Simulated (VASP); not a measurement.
# In4Hg3Pb (a cell with a defect) in VASP: further runs, part 2 of 2

VASP 6.6.1.

## (3) Single point, PBE

Input file INCAR:

```
SYSTEM = In4Hg3Pb
  PREC = Accurate
  ENCUT = 520
  EDIFF = 1E-7
  ISMEAR = -1
  SIGMA = 0.1
  LREAL = .FALSE.
  LASPH = .TRUE.
  NELM = 100
  ALGO = Fast
  ISIF = 2
  LWAVE = .FALSE.
  LCHARG = .FALSE.
  GGA = PE
  NBANDS = 61
```

Input file KPOINTS:

```
regular mesh
0
G
  3 3 3
  0 0 0
```

Input file POSCAR:

```
In4Hg3Pb
1.0
    1.8503070000      5.1319690000     -4.3241280000
   -5.3872760000      1.0436400000      4.4117340000
    1.7244540000      1.0654590000      4.3187580000
Hg Pb In
3 1 4
Direct
    0.9989876619      0.9944607576      0.0128444763
    0.5094068777      0.5261611687      0.9694496487
    0.9638332661      0.4686912492      0.5086048566
    0.5326256215      0.0152961969      0.4985983497
    0.2826499081      0.2987691031      0.4989878043
    0.7366934335      0.7688589931      0.5032639805
    0.7029702061      0.2015792496      0.9905838952
    0.2698822349      0.7671411794      0.9867263933
```

Potentials or basis: VASP PAW PBE potentials, release 64 (Hg, Pb_d, In_d).

Launch:

```console
cat potpaw_PBE.64/Hg/POTCAR potpaw_PBE.64/Pb_d/POTCAR potpaw_PBE.64/In_d/POTCAR > POTCAR
mpirun -np 1 vasp_std > vasp.out
```

OUTCAR:

```text
SYSTEM = In4Hg3Pb
   PREC = Accurate
   ENCUT = 520
   EDIFF = 1E-7
   ISMEAR = -1
   LREAL = .FALSE.
   LASPH = .TRUE.
   NELM = 100
   ISIF = 2
   GGA = PE

 ion  position               nearest neighbor table
   1  0.999  0.994  0.013-   6 2.95   6 2.96   7 3.01   8 3.05   5 3.15   5 3.20   2 3.42   4 3.46
                             3 3.50   3 3.63   4 3.70   2 3.71
   2  0.509  0.526  0.969-   6 2.72   5 2.80   8 2.93   5 2.96   6 3.11   7 3.13   4 3.41   1 3.42
                             3 3.53   3 3.67   1 3.71   4 3.71
   3  0.964  0.469  0.509-   7 2.92   5 3.00   7 3.15   4 3.15   8 3.16   6 3.18   8 3.26   1 3.50
                             2 3.53   1 3.63   2 3.67   4 3.97
   4  0.533  0.015  0.499-   7 2.68   6 2.71   7 2.73   8 2.94   8 3.06   3 3.15   5 3.22   2 3.41
                             1 3.46   1 3.70   2 3.71   3 3.97
   5  0.283  0.299  0.499-   2 2.80   2 2.96   3 3.00   1 3.15   1 3.20   4 3.22   6 3.29   7 3.36
                             8 3.43   8 3.69   6 3.83   7 3.89
   6  0.737  0.769  0.503-   4 2.71   2 2.72   1 2.95   1 2.96   2 3.11   3 3.18   5 3.29   7 3.29
                             8 3.43   8 3.74   5 3.83   7 3.85
   7  0.703  0.202  0.991-   4 2.68   4 2.73   3 2.92   1 3.01   8 3.09   2 3.13   3 3.15   6 3.29
                             5 3.36   6 3.85   5 3.89
   8  0.270  0.767  0.987-   2 2.93   4 2.94   1 3.05   4 3.06   7 3.09   3 3.16   3 3.26   6 3.43
                             5 3.43   5 3.69   6 3.74

  LATTYP: Found a triclinic cell.
 ALAT       =     7.1173008254
 B/A-ratio  =     1.9353171395
 C/A-ratio  =     2.3926002341
 COS(alpha) =     0.0087527975
 COS(beta)  =     0.6457118037
 COS(gamma) =     0.7606116113

  Lattice vectors:

 A1 = (   3.5369690000,  -6.1756090000,  -0.0876060000)
 A2 = (   3.4111160000, -10.2421190000,   8.5552800000)
 A3 = (   5.4753370000,  -9.3501670000, -13.1368560000)

Analysis of symmetry for initial positions (statically):
=====================================================================
 Subroutine PRICEL returns:
 Original cell was already a primitive cell.

 Routine SETGRP: Setting up the symmetry group for a
 triclinic supercell.

 Subroutine GETGRP returns: Found  1 space group operations
[... 148 lines left out ...]
   LRPA    =     F    only Hartree local field effects (RPA)
 non-spin polarized calculation
 RMM-DIIS sequential band-by-band and
  energy-cutoff  :      520.00
  volume of cell :      190.69
 maximum number of plane-waves:      5153
 NGX is ok and might be reduce to    54
   NGX = 25   NGY = 27   NGZ = 17

 number of electron     102.0000010 magnetization

 Free energy of the ion-electron system (eV)
  ---------------------------------------------------
  ext. energy  EPLUGINS =         0.00000000
  ---------------------------------------------------
  free energy    TOTEN  =       -11.84853323 eV

  energy without entropy =      -11.71149391  energy(sigma->0) =      -11.78001357

 E-fermi :   6.8815     XC(G=0): -10.7671

 val. band max:        6.8498095607   @ k =   0.0000  -0.3333   0.3333
 cond. band min:       6.8942659014   @ k =   0.0000  -0.0000   0.3333
 fundamental gap:      0.0444563407
 Fermi energy:         6.8814992665

 k-point     1 :       0.0000    0.0000    0.0000
  band No.  band energies     occupation
      1     -10.8369      2.00000
      2     -10.7571      2.00000
      3     -10.7250      2.00000
      4     -10.6055      2.00000
      5     -10.5747      2.00000
      6      -8.4191      2.00000
[... 885 lines left out ...]
     60      10.6300      0.00000
     61      12.3961      0.00000

------------------------ aborting loop because EDIFF is reached ----------------------------------------

  FORCE on cell =-STRESS in cart. coord.  units (eV):
  Direction    XX          YY          ZZ          XY          YZ          ZX
  --------------------------------------------------------------------------------------
  -------------------------------------------------------------------------------------
  Total       14.6103467     11.5415916     18.8522620     -0.6460510      0.8276324      1.2163073
  in kB      122.7561425     96.9724602    158.3967174     -5.4281209      6.9537677     10.2194151
  external PRESSURE =     126.0417734 kB  Pullay stress =       0.0000000 kB

 VOLUME and BASIS-vectors are now :
 -----------------------------------------------------------------------------
  energy-cutoff  :      520.00
  volume of cell :      190.69
      direct lattice vectors                 reciprocal lattice vectors
     1.850307000  5.131969000 -4.324128000    -0.001013651  0.161907688 -0.039538684
    -5.387276000  1.043640000  4.411734000    -0.140389722  0.081009962  0.036071210
     1.724454000  1.065459000  4.318758000     0.142397179  0.079355028  0.155112439

 POSITION                                       TOTAL-FORCE (eV/Angst)
 -----------------------------------------------------------------------------------
     -3.48685      6.17832      0.12302         0.101249      0.548153     -0.057341
     -0.22025      4.19629      4.30536         0.977536      0.119027      0.756555
      0.13548      5.97741      0.09654        -0.616631      0.356588     -0.031397
      1.76293      3.28062     -0.08233        -0.577218     -1.708708      1.232754
     -0.22608      2.29401      2.25088         0.115171     -0.808741     -0.372827
     -1.91109      5.11931      2.37992         0.986954      1.104494     -2.143798
      1.92296      4.87342      2.12767        -1.416428      1.683061      0.141560
     -1.93187      3.23696      6.47885         0.429367     -1.293874      0.474495
 -----------------------------------------------------------------------------------
    total drift:                                0.000227     -0.000060     -0.001467

  FREE ENERGIE OF THE ION-ELECTRON SYSTEM (eV)
  ---------------------------------------------------
  free  energy   TOTEN  =       -11.8485332335 eV

  energy  without entropy=      -11.7114939093  energy(sigma->0) =      -11.78001357
```

stdout:

```text
POSCAR found type information on POSCAR HgPbIn
 POSCAR found :  3 types and       8 ions
 scaLAPACK will be used
 LDA part: xc-table for (Slater+PW92), standard interpolation
 POSCAR, INCAR and KPOINTS ok, starting setup
 FFT: planning ... GRIDC
 FFT: planning ... GRID_SOFT
 FFT: planning ... GRID
 WAVECAR not read
 entering main loop
```

Wall time 10 min (1 thread of AMD EPYC 7R13 (Zen 3), shared host); peak memory 0.37 GiB.

What came out:

```
Free energy            : -11.8485 eV
Pressure               : 12.6 GPa
Largest force          : 2.606 eV/Å
Band gap on the k mesh : none (metal or under the smearing width)
```

Forces in eV/Å, atoms in the order of the input:
```
Hg   0.101  0.548 -0.057
Hg   0.978  0.119  0.757
Hg  -0.617  0.357 -0.031
Pb  -0.577 -1.709  1.233
In   0.115 -0.809 -0.373
In   0.987  1.104 -2.144
In  -1.416  1.683  0.142
In   0.429 -1.294  0.474
```

Levels at points of the mesh, in eV from the Fermi level:
```tsv
k point	band 47	band 48	band 49	band 50	band 51	band 52	band 53	band 54	band 55	band 56
(0.00, 0.00, 0.00)	-3.78	-2.83	-2.11	-1.42	-0.23	0.96	1.40	1.77	1.83	2.49
```

Caveat: the k mesh is coarse (spacing up to 0.47 Å⁻¹), so the values aren't converged. The run has no spin-orbit coupling, so splittings on Hg, Pb are missing.

## (4) Single point, PBE

Input file INCAR:

```
SYSTEM = In4Hg3Pb
ALGO = Fast
EDIFF = 1E-7
ENCUT = 520
GGA = PE
ISIF = 2
ISMEAR = -1
LASPH = .TRUE.
LCHARG = .FALSE.
LREAL = .FALSE.
LWAVE = .FALSE.
NBANDS = 61
NELM = 100
PREC = Accurate
SIGMA = 0.1
```

Input file KPOINTS:

```
k-points
0
G
  3 3 3
  0 0 0
```

Input file POSCAR:

```
In4Hg3Pb
1.0
    1.8503070000      5.1319690000     -4.3241280000
   -5.3872760000      1.0436400000      4.4117340000
    1.7244540000      1.0654590000      4.3187580000
Hg Pb In
3 1 4
Direct
    1.0020071961      0.9953891075      0.0192970765
    0.5085757861      0.5263248078      0.9826940401
    0.9633506400      0.4752161489      0.5057630538
    0.5243689971      0.0174485076      0.4937999509
    0.2763555105      0.2904247605      0.4946602265
    0.7504506826      0.7603522787      0.4946518905
    0.7108780191      0.2145070316      0.9873490439
    0.2658448305      0.7603045034      0.9821216764
```

Launch:

```console
cat potpaw_PBE.64/Hg/POTCAR potpaw_PBE.64/Pb_d/POTCAR potpaw_PBE.64/In_d/POTCAR > POTCAR
mpirun -np 1 vasp_std > vasp.out
```

It took 7.2 min on 1 thread of AMD EPYC 7R13 (Zen 3), shared host; peak memory 0.36 GiB.

Results (log left out):

```
Free energy            : -12.4603 eV
Pressure               : 11.0 GPa
Largest force          : 1.669 eV/Å
Band gap on the k mesh : none (metal or under the smearing width)
```

Forces on the atoms (eV/Å):
```
Hg  -0.161  0.390 -0.358
Hg   0.488  0.051 -0.125
Hg  -0.367  0.416 -0.360
Pb   0.075 -1.161  0.245
In   0.068 -0.582  0.190
In   0.530  0.531 -0.448
In  -0.957  1.353  0.205
In   0.324 -0.997  0.650
```

Stress tensor (GPa, compression positive):
```
10.37 -0.58  1.44
-0.58  8.50  0.67
 1.44  0.67 14.04
```

Levels at points of the mesh, in eV from the Fermi level:
```
           k point  band 47  band 48  band 49  band 50  band 51  band 52  band 53  band 54  band 55  band 56
(0.00, 0.00, 0.00)    -3.88    -2.68    -1.94    -1.52    -0.22     0.93     1.35     1.62     1.86     2.35
```

Caveat: the k mesh is coarse (spacing up to 0.47 Å⁻¹), so the values aren't converged.
